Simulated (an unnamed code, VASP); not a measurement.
**HfO2: VASP beside the unnamed code**

Aim: how closely do two programs agree when they are given the same cell, functional and k mesh? The cell is taken from a series of runs on this material, whose earlier steps may have relaxed, scaled, displaced or heated it; both programs get it as it stands.

Calculated with the unnamed code; plane waves, with VASP 6.6.1 beside it; PBE.

### Step 1. The starting structure

The cell holds 3 atoms: 1 Hf and 2 O. Its edges and angles: a = 3.155 Å, b = 3.155 Å, c = 28.308 Å, α = 90.0°, β = 90.0°, γ = 120.0°. Vacuum lies along c.

### Step 2. The unnamed code: zone-centre phonons, PBE, pair 1

The unnamed code runs on its PAW soft_1 files.

Second derivatives magnify differences that forces hide, and they need a tight electronic threshold.

File input.yaml:

```yaml
crystal:
  lattice:
    - [3.1548117801, 0.0, 0.0]
    - [-1.57740589, 2.7321471457, 0.0]
    - [0.0, 0.0, 28.308]
  atoms:
    - { symbol: Hf, position: [0.0, 0.0, 0.3532570298] }
    - { symbol: O, position: [0.3333333333, 0.6666666667, 0.3891520554] }
    - { symbol: O, position: [0.6666666667, 0.3333333333, 0.3173620042] }
  periodic: [true, true, false]
kpoints:
  mp_grid: { grid: [9, 9, 1] }
hamiltonian:
  xc: pbe
  pseudopotentials: { kind: paw, paw: { folder: soft_1 } }
scf:
  occupations: { method: fixed }
output:
  eigenvalues: true
phonons:
  method: dfpt
```

Run with:

```console
$ dft run input.yaml --threads 4 --pin off --max-ram 16384MiB --backend cpu --events-out ev --progress --plain --runs-dir out
```

Numbers of over 12 decimals in the logs are rounded to 6 here.

The log of the run:

```text
Warning: crystal.symmetry: narrowed to the stabiliser of the run's FFT grids — unitary ops 12 → 6. A phonons.method: dfpt run fills in the rows of the dynamical matrix that it does not solve by its symmetry operations, which is exact only for operations that map its FFT grids onto themselves: filled in by any other, the frequencies could depend on the order in which like atoms are typed, or, by more than the grids' own error, on where the crystal sits among the grids' points. Excluded: 6 operations. The run can therefore solve more perturbations, solve them on more k-points, or both, and cost more. [rest of the remark cut]
Engine: dft, aarch64-unknown-linux-gnu
Pseudopotentials: kind: paw
Pseudopotential: Hf, paw, valence charge 26, recommended cutoff 420 eV (normal), soft_1/Hf.paw
Pseudopotential: O, paw, valence charge 6, recommended cutoff 420 eV (normal), soft_1/O.paw
Functional definition: PBE
  parameter kappa = 0.804
  parameter beta = 0.066725
  exchange = pbe_x(kappa = kappa, mu = beta*pi^2/3)
  correlation = pbe_c(beta = beta)
Crystal: 3 atoms, lattice volume = 243.998 Å³
Basis set: ecut = 420 eV, 4727 PW (Γ), exchange–correlation on 48×48×384 points (8 copies of the dense FFT grid, shifted against one another)
Bands: 23, of which v1, the nominal top of the filled ones, is band 19 counted from 1 (18 counted from 0)
Symmetry: 12 space group operations
k-points: 25 of 81 (irreducible under 2 space group operations, time reversal used)
Non-local potential: Hf, projectors of the file, l = 0: 3, l = 1: 2, l = 2: 2, l = 3: 3
Non-local potential: O, projectors of the file, l = 0: 2, l = 1: 2, l = 2: 1
PAW form: soft (Blöchl's): semilocal exchange-correlation on the pseudo side does not see the compensation charge
PAW one-centre angular grid: Hf, 590 points (default); XC on 64 Gauss nodes
PAW one-centre angular grid: O, 110 points (default); XC on 64 Gauss nodes
Initial density: superposition of atomic densities (neutral atoms: chi_scale 0, normalization atom)
Initial wavefunctions: pseudopotential atomic-orbital guess
Functional: x = pbe(κ = 0.804, μ = 0.219515), c = pbe(β = 0.066725)
SCF iter   1: F=—  HF=-16865.545882 eV  |F-HF|=—  |Δ(HF+E_count)|=         —  Δρ=7.42e-2  dr2=1.40e1  ethr=3.10e-3  ⟨swp⟩=7.0  Hψ=3080  notcnv=0  defer=44
preconditioner: auto → Resta (q_TF=auto, 2.001 Å⁻¹)  ε∞=1.6  [insulator: Δε(μ)=7.365 eV  Ē_g=18.147 eV  n_scr=18 (ndim 8)  ℏωp=14.3 eV  f_vac=0.808  ε∞_Penn≈1.6  vacuum switching on, ρ_ref=2.4e-2 e/Å³]
SCF iter   2: F=—  HF=-16862.550850 eV  |F-HF|=—  |Δ(HF+E_count)|=    3.00e0  Δρ=4.69e-2  dr2=3.42e0  ethr=3.10e-3  ⟨swp⟩=5.0  Hψ=2016  notcnv=0  defer=47
SCF iter   3: F=—  HF=-16861.766969 eV  |F-HF|=—  |Δ(HF+E_count)|=   7.84e-1  Δρ=1.09e-2  dr2=2.19e-1  ethr=3.10e-3  ⟨swp⟩=3.4  Hψ=1428  notcnv=0  defer=47
SCF iter   4: F=—  HF=-16861.748014 eV  |F-HF|=—  |Δ(HF+E_count)|=   1.90e-2  Δρ=4.01e-3  dr2=2.93e-2  ethr=5.77e-4  ⟨swp⟩=4.1  Hψ=1760  notcnv=0  defer=50
SCF iter   5: F=—  HF=-16861.734883 eV  |F-HF|=—  |Δ(HF+E_count)|=   1.31e-2  Δρ=1.03e-3  dr2=2.67e-3  ethr=7.71e-5  ⟨swp⟩=3.1  Hψ=1344  notcnv=0  defer=50
SCF iter   6: F=—  HF=-16861.734179 eV  |F-HF|=—  |Δ(HF+E_count)|=   7.05e-4  Δρ=2.49e-4  dr2=1.03e-4  ethr=7.01e-6  ⟨swp⟩=3.6  Hψ=1339  notcnv=0  defer=49
SCF iter   7: F=—  HF=-16861.734234 eV  |F-HF|=—  |Δ(HF+E_count)|=   5.49e-5  Δρ=5.42e-5  dr2=3.65e-6  ethr=2.72e-7  ⟨swp⟩=3.2  Hψ=1351  notcnv=0  defer=49
SCF iter   8: F=—  HF=-16861.734238 eV  |F-HF|=—  |Δ(HF+E_count)|=   4.16e-6  Δρ=3.56e-5  dr2=3.21e-6  ethr=9.60e-9  ⟨swp⟩=3.9  Hψ=1533  notcnv=0  defer=49
SCF iter   9: F=—  HF=-16861.734237 eV  |F-HF|=—  |Δ(HF+E_count)|=   7.62e-7  Δρ=1.30e-5  dr2=4.26e-7  ethr=8.44e-9  ⟨swp⟩=2.2  Hψ=764  notcnv=0  defer=48
SCF iter  10: F=—  HF=-16861.734237 eV  |F-HF|=—  |Δ(HF+E_count)|=   9.06e-8  Δρ=1.88e-6  dr2=9.43e-9  ethr=1.12e-9  ⟨swp⟩=3.2  Hψ=1242  notcnv=0  defer=48
SCF iter  11: F=—  HF=-16861.734237 eV  |F-HF|=—  |Δ(HF+E_count)|=  1.42e-10  Δρ=7.19e-7  dr2=6.22e-10  ethr=2.48e-11  ⟨swp⟩=3.4  Hψ=1316  notcnv=0  defer=48
SCF iter  12: F=—  HF=-16861.734237 eV  |F-HF|=—  |Δ(HF+E_count)|=  8.37e-11  Δρ=1.79e-7  dr2=5.02e-11  ethr=1.00e-12  ⟨swp⟩=22.7  Hψ=6621  notcnv=0
SCF iter  13: F=-16861.734237 eV  HF=-16861.734237 eV  |F-HF|=1.02e-10  |Δ(HF+E_count)|=  3.27e-11  Δρ=6.96e-8  dr2=6.90e-12  ethr=1.00e-12  ⟨swp⟩=9.2  Hψ=3845  notcnv=0
SCF 1 converged in 13 iterations: F = -16861.734237 eV  dr2 = 6.90e-12
  greatest PAW one-centre occupation: 0.999 electrons in one spin orbital (limit 2), on the Hf atom at site 0 (counted from 0), in its partial waves of l = 0
DFPT response loops at Γ: preconditioner auto → none (the input reference at scf.mixing.eps_inf says where Resta's filter doesn't serve); β = 0.50; Broyden in place of MSR1
SCF converged after 13 iterations
Free energy (F): -16861.734237 eV
Harris-Foulkes:  -16861.734237 eV  (|F-HF|=1.02e-10)
Internal energy: -16861.734237 eV  (E = F + TS)
E sigma→0 (E₀):  -16861.734237 eV
Fermi energy:    -8.162631 eV
--- Per-component energies (eV) ---
  E_band       = -822.122788
  E_kinetic    = 744.639127
  E_local      = -101514.165189  (includes V_loc(G=0)·N_el)
  E_nonlocal   = 169.546630
  E_hartree    = 50184.443515
  E_xc         = -410.065580
  E_vxc        = -437.934378  (∫ρ·V_xc dr)
  E_paw        = -8026.836235  (= ΣΔE_a)
  E_vpaw       = -153.097532  (= ΣTr[D̂ρ^β])
  E_aug_tail   = 0.001487  (compensation charges beyond the density's cutoff)
  E_ewald      = 41990.702008
  E_smearing   = -0.000000  (= −TS)
  E_closure    = 0.000000  (closes the sum)
  Σ components = -16861.734237   (vs F -16861.734237, Δ=0.00e0)
--- Band table (eV; the first three rows and the last of 25) ---
  k-point 0: bands = [... 15 lower, -11.6112, -8.7460, -8.2857, -8.2857, -2.7701, -2.7701, -2.0751, -0.6815]
  k-point 1: bands = [... 15 lower, -11.4245, -8.8461, -8.5195, -8.4671, -2.8512, -2.4591, -1.7082, -0.5997]
  k-point 2: bands = [... 15 lower, -10.9971, -9.7676, -8.8081, -8.2238, -3.0402, -1.7370, -1.3169, -0.2015]
  k-point 24: bands = [... 15 lower, -10.5260, -9.6244, -9.4666, -8.3239, -2.3979, -2.2390, -0.8089, 1.4696]
--- Phonons (Γ-DFPT): 6 representative perturbations + reference, on 25 of 81 k-points (Σ response iterations 29) ---
  ASR residual: 1.286e-4 → 0.000e0 eV/Å²; symmetrization residual: 2.588e-6 eV/Å²
  The last average, over the group as it would stand without the narrowing to the FFT grids, took up to 8.569e-7 eV/Å² of the zone centre's force constants
  ASR residual per site (eV/Å²): 4.90e-5 1.29e-4 1.20e-4
  Γ frequencies (cm⁻¹): 0.00 0.00 0.00 300.11 300.11 522.37 522.37 555.90 565.13
  non-analytic LO–TO correction: not included (Born effective charges unavailable; polar crystals: no LO–TO splitting at Γ)
```

The job ended after 34 s (4 threads of Arm Neoverse V1, shared host; peak memory 0.92 GiB).

Reading the cycles: dr2 is the Hartree energy of the density residual (eV), the measure of convergence; HF is the Harris–Foulkes estimate of the energy, which meets the free energy F at convergence.

[end of part 1 of 3]

[Lines on the potential files, build, host, timing and source positions are cut from VASP's logs without a mark.]

[Logs are printed without paths, hosts, clocks, repeated set-up lines and the standing remarks that a program may print on its own settings, such as how far it seeks lower states.]

[Hosts, paths, dates, database ids (printed as entryN), source tags and the programs' standing remarks are cut or masked in the printed files.]

[VASP runs that did not converge can be left out without a line of their own.]
